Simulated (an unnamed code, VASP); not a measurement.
## Na2GeSe3: VASP beside the unnamed code

Wanted: the spread between two codes on one cell, functional and k mesh. Of the first pair: The structure shown is the start of the unnamed-code relaxation below; VASP solves that cell, so the two are compared at the walk's first step.

Program: the unnamed code. Level of theory: plane waves, with VASP 6.6.1 beside it; PBE with D3(BJ). Results are calculated unless marked as measured.

## Step 1: The starting structure

The cell holds 30 atoms: 5 Ge, 10 Na and 15 Se. Cell: a = 9.601 Å, b = 9.601 Å, c = 9.601 Å, α = 90.0°, β = 90.0°, γ = 90.0°.

## Step 2: unnamed code: relaxation, PBE with D3(BJ)

The unnamed code runs on its PAW soft_1 files.

The two programs are compared at the cell with which this relaxation starts, whose forces are those of its first step.

File input.yaml:

```yaml
crystal:
  lattice:
    - [9.6008517004, 0.0, 0.0]
    - [0.0, 9.6008517004, 0.0]
    - [0.0, 0.0, 9.6008517004]
  atoms:
    - { symbol: Ge, position: [0.216584, 0.581207, 0.78482] }
    - { symbol: Ge, position: [0.622788, 0.60152, 0.250833] }
    - { symbol: Ge, position: [0.89925, 0.781196, 0.561874] }
    - { symbol: Ge, position: [0.496355, 0.272681, 0.62226] }
    - { symbol: Ge, position: [0.566885, 0.870778, 0.865866] }
    - { symbol: Na, position: [0.417759, 0.254758, 0.097246] }
    - { symbol: Na, position: [0.084338, 0.488653, 0.297152] }
    - { symbol: Na, position: [0.173004, 0.08308, 0.765035] }
    - { symbol: Na, position: [0.849077, 0.209475, 0.959933] }
    - { symbol: Na, position: [0.717274, 0.107486, 0.308841] }
    - { symbol: Na, position: [0.906743, 0.860485, 0.050612] }
    - { symbol: Na, position: [0.133053, 0.140956, 0.322717] }
    - { symbol: Na, position: [0.276227, 0.832461, 0.115002] }
    - { symbol: Na, position: [0.361863, 0.905747, 0.492548] }
    - { symbol: Na, position: [0.793823, 0.502096, 0.897738] }
    - { symbol: Se, position: [0.762357, 0.80602, 0.745053] }
    - { symbol: Se, position: [0.418213, 0.639619, 0.343455] }
    - { symbol: Se, position: [0.33205, 0.385214, 0.747646] }
    - { symbol: Se, position: [0.693348, 0.377921, 0.6469] }
    - { symbol: Se, position: [0.40767, 0.220171, 0.418322] }
    - { symbol: Se, position: [0.097284, 0.584301, 0.979894] }
    - { symbol: Se, position: [0.719675, 0.400197, 0.207428] }
    - { symbol: Se, position: [0.783819, 0.729072, 0.367583] }
    - { symbol: Se, position: [0.362852, 0.760733, 0.792219] }
    - { symbol: Se, position: [0.610295, 0.021224, 0.041117] }
    - { symbol: Se, position: [0.595712, 0.686202, 0.035403] }
    - { symbol: Se, position: [0.064237, 0.626239, 0.61438] }
    - { symbol: Se, position: [0.109316, 0.073376, 0.045514] }
    - { symbol: Se, position: [0.007853, 0.978468, 0.529257] }
    - { symbol: Se, position: [0.514687, 0.060797, 0.715353] }
  symmetry: { detect: false }
kpoints:
  mp_grid: { grid: [1, 1, 1] }
scf:
  occupations: { method: fermi_dirac, width: 0.05 }
hamiltonian:
  xc: pbe
  dispersion: d3bj
  pseudopotentials: { kind: paw, paw: { folder: soft_1 } }
output:
  forces: true
  stress: true
relax:
  f_tol: 0.04
  max_steps: 150
  escape_saddle: false
  cell: { stress_tol: 0.4, fix: [] }
```

On the command line:

```bash
$ dft run input.yaml --threads 4 --pin off --max-ram 14336MiB --backend cpu --events-out ev --progress --plain --runs-dir out
```

Numbers of over 12 decimals in the logs are rounded to 6 here.

Output:

```text
Engine: dft, aarch64-unknown-linux-gnu
Pseudopotentials: kind: paw
Pseudopotential: Ge, paw, valence charge 14, recommended cutoff 420 eV (normal), soft_1/Ge.paw
Pseudopotential: Na, paw, valence charge 9, recommended cutoff 420 eV (normal), soft_1/Na.paw
Pseudopotential: Se, paw, valence charge 16, recommended cutoff 420 eV (normal), soft_1/Se.paw
Functional definition: PBE
  parameter kappa = 0.804
  parameter beta = 0.066725
  exchange = pbe_x(kappa = kappa, mu = beta*pi^2/3)
  correlation = pbe_c(beta = beta)
Crystal: 30 atoms, lattice volume = 884.971 Å³
Basis set: ecut = 420 eV, 17269 PW (Γ), exchange–correlation on 144×144×144 points (8 copies of the dense FFT grid, shifted against one another)
Bands: 240, of which v1, the nominal top of the filled ones, is band 200 counted from 1 (199 counted from 0)
Symmetry: 1 space group operations
k-points: 1
Non-local potential: Ge, projectors of the file, l = 0: 2, l = 1: 2, l = 2: 3, l = 3: 1
Non-local potential: Na, projectors of the file, l = 0: 3, l = 1: 2, l = 2: 1
Non-local potential: Se, projectors of the file, l = 0: 2, l = 1: 2, l = 2: 3, l = 3: 1
PAW form: soft (Blöchl's): semilocal exchange-correlation on the pseudo side does not see the compensation charge
PAW one-centre angular grid: Ge, 590 points (default); XC on 64 Gauss nodes
PAW one-centre angular grid: Na, 110 points (default); XC on 64 Gauss nodes
PAW one-centre angular grid: Se, 590 points (default); XC on 64 Gauss nodes
Initial density: superposition of atomic densities (chi_scale 0.1, normalization cell, long waves kept (reshape's long-wave potential 0.73 eV rms))
Initial wavefunctions: pseudopotential atomic-orbital guess
Functional: x = pbe(κ = 0.804, μ = 0.219515), c = pbe(β = 0.066725)
SCF iter   1: F=—  HF=-118409.288910 eV  |F-HF|=—  |Δ(HF+E_count)|=         —  Δρ=5.60e-2  dr2=7.07e1  ethr=3.10e-3  ⟨swp⟩=6.0  Hψ=831  notcnv=0  defer=5
preconditioner: auto → LDOS  [metal: Δε(μ)=0.047 eV  Ē_g=8.841 eV  σ=0.050 eV  W_gap=0.22  n_scr=202 (ndim 8)  ℏωp=13.6 eV  f_vac=0.150  D(μ)=23.85/eV (n_scr^D=170)  β→1.0]
SCF iter   2: F=—  HF=-118397.482719 eV  |F-HF|=—  |Δ(HF+E_count)|=    1.18e1  Δρ=4.06e-2  dr2=1.55e1  ethr=3.10e-3  ⟨swp⟩=5.0  Hψ=515  notcnv=0  defer=28
preconditioner: auto → Resta (q_TF=auto, 2.390 Å⁻¹)  ε∞=2.8  [insulator: Δε(μ)=0.412 eV  Ē_g=10.071 eV  σ=0.050 eV  W_gap=0.97  n_scr=202 (ndim 8)  ℏωp=13.7 eV  f_vac=0.253  D(μ)=1.30/eV (n_scr^D=0)  ε∞_Penn≈2.8  β→0.5]
SCF iter   3: F=—  HF=-118392.257361 eV  |F-HF|=—  |Δ(HF+E_count)|=    5.23e0  Δρ=8.23e-3  dr2=1.13e0  ethr=3.10e-3  ⟨swp⟩=3.0  Hψ=487  notcnv=0  defer=34
SCF iter   4: F=—  HF=-118392.135872 eV  |F-HF|=—  |Δ(HF+E_count)|=   1.21e-1  Δρ=3.65e-3  dr2=2.38e-1  ethr=2.81e-4  ⟨swp⟩=4.0  Hψ=388  notcnv=0  defer=34
SCF iter   5: F=—  HF=-118392.153775 eV  |F-HF|=—  |Δ(HF+E_count)|=   1.79e-2  Δρ=1.37e-3  dr2=4.70e-2  ethr=5.95e-5  ⟨swp⟩=5.0  Hψ=477  notcnv=0  defer=30
SCF iter   6: F=—  HF=-118392.162299 eV  |F-HF|=—  |Δ(HF+E_count)|=   8.52e-3  Δρ=6.36e-4  dr2=1.01e-2  ethr=1.18e-5  ⟨swp⟩=3.0  Hψ=388  notcnv=0  defer=30
SCF iter   7: F=—  HF=-118392.165201 eV  |F-HF|=—  |Δ(HF+E_count)|=   2.90e-3  Δρ=3.00e-4  dr2=2.12e-3  ethr=2.52e-6  ⟨swp⟩=2.0  Hψ=383  notcnv=0  defer=30
SCF iter   8: F=—  HF=-118392.166122 eV  |F-HF|=—  |Δ(HF+E_count)|=   9.21e-4  Δρ=1.17e-4  dr2=2.62e-4  ethr=5.30e-7  ⟨swp⟩=2.0  Hψ=392  notcnv=0  defer=30
SCF iter   9: F=—  HF=-118392.166421 eV  |F-HF|=—  |Δ(HF+E_count)|=   3.00e-4  Δρ=4.54e-5  dr2=4.78e-5  ethr=6.55e-8  ⟨swp⟩=2.0  Hψ=398  notcnv=0  defer=30
SCF iter  10: F=—  HF=-118392.166876 eV  |F-HF|=—  |Δ(HF+E_count)|=   4.55e-4  Δρ=2.02e-5  dr2=7.05e-6  ethr=1.20e-8  ⟨swp⟩=2.0  Hψ=423  notcnv=0  defer=30
SCF iter  11: F=—  HF=-118392.166886 eV  |F-HF|=—  |Δ(HF+E_count)|=   9.99e-6  Δρ=8.48e-6  dr2=1.24e-6  ethr=1.76e-9  ⟨swp⟩=2.0  Hψ=389  notcnv=0  defer=30
SCF iter  12: F=—  HF=-118392.166888 eV  |F-HF|=—  |Δ(HF+E_count)|=   2.18e-6  Δρ=3.46e-6  dr2=3.08e-7  ethr=3.11e-10  ⟨swp⟩=2.0  Hψ=408  notcnv=0  defer=30
SCF iter  13: F=-118392.166889 eV  HF=-118392.166889 eV  |F-HF|=3.15e-8  |Δ(HF+E_count)|=   2.32e-7  Δρ=1.50e-6  dr2=4.43e-8  ethr=2.50e-11  ⟨swp⟩=4.0  Hψ=832  notcnv=0
SCF 1 converged in 13 iterations: F = -118392.166889 eV  dr2 = 4.43e-8
  greatest PAW one-centre occupation: 1.000 electrons in one spin orbital (limit 2), on the Se atom at site 25 (counted from 0), in its partial waves of l = 2
relax step   1: F+E_penalty+E_count = -118392.16688862 eV  Δ(F+E_penalty+E_count) = +0.000e0 eV  max|allowed force component| = 2.736e0 eV/Å  Δτ_max = 0.0000 Å  P = +5.208 GPa  Ω = 884.971 Å³  (13 SCF iters, dr2 threshold 1.00e-7 eV, accepted)
[...]
relax step  36: F+E_penalty+E_count = -118402.12871459 eV  Δ(F+E_penalty+E_count) = -2.533e-3 eV  max|allowed force component| = 2.966e-2 eV/Å  Δτ_max = 0.0413 Å  P = -0.003 GPa  Ω = 793.065 Å³  energy of the carried Pulay correction = +1.152e-2 eV  (9 SCF iters, accepted)
[...]
relax step  37: F+E_penalty+E_count = -118402.14340666 eV  Δ(F+E_penalty+E_count) = -1.469e-2 eV  max|allowed force component| = 2.993e-2 eV/Å  Δτ_max = 0.0000 Å  P = +0.027 GPa  Ω = 793.065 Å³  stress off target by 7.20e-2 GPa  SCF on the basis re-selected at this cell (its energy is not comparable with the rows above)  (8 SCF iters)
basis re-selected at this cell: Δ(F+E_penalty+E_count) = -1.469e-2 eV, ΔP = +0.030 GPa vs the last step (what re-selecting the basis moved, of the pressure what is left beyond the Pulay correction that the steps carried, after the strain that the cell walked since its last selection, with what the two solves' SCF thresholds leave and, on support functions, any second-order correction that the steps lacked; it is no measure of the basis error at this ecutwfc). The dense FFT grid was sized anew with the basis: this SCF ran on 64×72×60 points, the steps before it on 72×72×72, so part of this shift can come from that change (see relax.cell in the input reference). [rest of the remark cut]
SCF converged after 8 iterations
Free energy (F): -118402.143407 eV
Harris-Foulkes:  -118402.143407 eV  (|F-HF|=1.64e-9)
Internal energy: -118402.143108 eV  (E = F + TS)
E sigma→0 (E₀):  -118402.143257 eV
Entropy (-TS):   -0.000299 eV (-0.010 meV/atom)
Fermi energy:    5.229306 eV
--- Per-component energies (eV) ---
  E_band       = -9380.044648
  E_kinetic    = 3261.966058
  E_local      = -73703.903323  (includes V_loc(G=0)·N_el)
  E_nonlocal   = -1442.208659
  E_hartree    = 34967.531830
  E_xc         = -2009.613544
  E_vxc        = -2162.511915  (∫ρ·V_xc dr)
  E_paw        = -44952.007559  (= ΣΔE_a)
  E_vpaw       = -5268.441258  (= ΣTr[D̂ρ^β])
  E_aug_tail   = -0.005337  (compensation charges beyond the density's cutoff)
  E_ewald      = -34515.956877
  E_disp       = -7.945696  (pairwise vdW)
  E_smearing   = -0.000299  (= −TS)
  E_closure    = -0.000000  (closes the sum)
  Σ components = -118402.143407   (vs F -118402.143407, Δ=0.00e0)
--- Forces (eV/Å), atoms counted from 1 ---
  atom   1  Ge    -0.00007897     0.00487671     0.00540869
  atom   2  Ge     0.00289300    -0.02993209     0.00425314
  atom   3  Ge    -0.00553666     0.01959083    -0.00542037
  atom   4  Ge    -0.01227100    -0.00904214    -0.00647291
  atom   5  Ge    -0.02246535     0.00198987     0.00269771
  atom   6  Na     0.00121337     0.00215103    -0.00562599
  atom   7  Na    -0.00638191     0.00088399     0.00371903
  atom   8  Na     0.00373016    -0.00173730     0.00225893
  atom   9  Na     0.00155888     0.00720471     0.00063879
  atom  10  Na     0.01189267    -0.00308081     0.00512589
  atom  11  Na     0.00242581    -0.00262603     0.00019552
  atom  12  Na     0.00464121    -0.00070886    -0.00610421
  atom  13  Na    -0.00068411    -0.00248137     0.00293598
  atom  14  Na    -0.00574355    -0.00343794    -0.00503360
  atom  15  Na    -0.00405049    -0.00667127    -0.00111163
  atom  16  Se     0.00243406    -0.00888191    -0.01183910
  atom  17  Se    -0.00188406     0.01287618    -0.00828221
  atom  18  Se    -0.00586786     0.00776068     0.01167327
  atom  19  Se     0.02031234    -0.00189637     0.00251462
  atom  20  Se    -0.02943509     0.00279272    -0.01018135
  atom  21  Se     0.00304880    -0.00385269     0.00414897
  atom  22  Se    -0.00447459     0.00776385    -0.00092780
  atom  23  Se     0.01526147     0.00681996     0.00747972
  atom  24  Se     0.01669672     0.00399760    -0.00208602
  atom  25  Se    -0.00455708     0.00598663    -0.00030571
  atom  26  Se     0.01005748    -0.00950120     0.00831746
  atom  27  Se     0.00065201    -0.00288832     0.00261852
  atom  28  Se     0.00758508     0.00455846     0.00186320
  atom  29  Se    -0.00794647    -0.01172659    -0.00656846
  atom  30  Se     0.00695040     0.00917692     0.00413188
  max |Σ_I F_I| component: 3.47e-5 eV/Å
--- Stress (GPa, compression-positive) ---
        0.023514       0.033434      -0.008642
        0.033434       0.041370      -0.014476
       -0.008642      -0.014476       0.015875
  P = ⅓ Tr σ = 0.0269 GPa (0.269 kbar)
--- Relaxed structure (36 steps of the walk, 35 accepted, 1 SCFs on fresh bases) ---
  F+E_penalty+E_count = -118402.14340666 eV   max|allowed force component| = 2.993e-2 eV/Å   (the final SCF, on the basis selected at the relaxed cell)
  cell:  # Å, volume = 793.0652 Å³
    - [9.486035, 0.631806, -0.379663]
    - [0.631806, 10.061869, -1.127853]
    - [-0.379663, -1.127853, 8.480354]
  atoms:
    - { symbol: Ge, position: [0.258624, 0.595802, 0.839467] }
    - { symbol: Ge, position: [0.664436, 0.603432, 0.254580] }
    - { symbol: Ge, position: [0.946898, 0.776522, 0.604177] }
    - { symbol: Ge, position: [0.459393, 0.243456, 0.577109] }
    - { symbol: Ge, position: [0.565588, 0.897669, 0.787973] }
    - { symbol: Na, position: [0.516297, 0.333267, 0.242700] }
    - { symbol: Na, position: [0.091713, 0.433544, 0.159589] }
    - { symbol: Na, position: [0.266425, 0.122341, 0.849564] }
    - { symbol: Na, position: [0.828669, 0.152505, 0.844902] }
    - { symbol: Na, position: [0.638735, -0.011135, 0.316874] }
    - { symbol: Na, position: [0.920462, 0.915517, 0.085362] }
    - { symbol: Na, position: [-0.052547, 0.285766, 0.394994] }
    - { symbol: Na, position: [0.302063, 0.928160, 0.133263] }
    - { symbol: Na, position: [0.260012, 0.751769, 0.428804] }
    - { symbol: Na, position: [0.667917, 0.500837, 0.806908] }
    - { symbol: Se, position: [0.789219, 0.753436, 0.798890] }
    - { symbol: Se, position: [0.526896, 0.594824, 0.460883] }
    - { symbol: Se, position: [0.403155, 0.382711, 0.864875] }
    - { symbol: Se, position: [0.710555, 0.237418, 0.556490] }
    - { symbol: Se, position: [0.273101, 0.219747, 0.347618] }
    - { symbol: Se, position: [0.132536, 0.679512, 1.075010] }
    - { symbol: Se, position: [0.790951, 0.397058, 0.127779] }
    - { symbol: Se, position: [0.850399, 0.754170, 0.333839] }
    - { symbol: Se, position: [0.341052, 0.798392, 0.783763] }
    - { symbol: Se, position: [0.594002, 0.086196, 0.00366209] }
    - { symbol: Se, position: [0.566391, 0.739294, 0.074939] }
    - { symbol: Se, position: [0.104298, 0.563383, 0.583423] }
    - { symbol: Se, position: [0.078311, 0.138080, 0.091323] }
    - { symbol: Se, position: [0.047239, 0.977418, 0.626910] }
    - { symbol: Se, position: [0.451599, -0.00895791, 0.566330] }
```

The job ended after 4.1 min (4 threads of Arm Neoverse V1, shared host; peak memory 1 GiB).

In the SCF lines HF is the Harris–Foulkes energy and dr2 the Hartree energy of the density residual, in eV; the loop may stop once dr2 is under the threshold and the program's other checks hold. Hψ counts applications of the Hamiltonian.

[end of part 1 of 2]

[Lines on the potential files, build, host, timing and source positions are cut from VASP's logs without a mark.]

[Logs are printed without paths, hosts, clocks, repeated set-up lines and the standing remarks that a program may print on its own settings, such as how far it seeks lower states.]

[Hosts, paths, dates, database ids (printed as entryN), source tags and the programs' standing remarks are cut or masked in the printed files.]

[VASP runs that did not converge can be left out without a line of their own.]
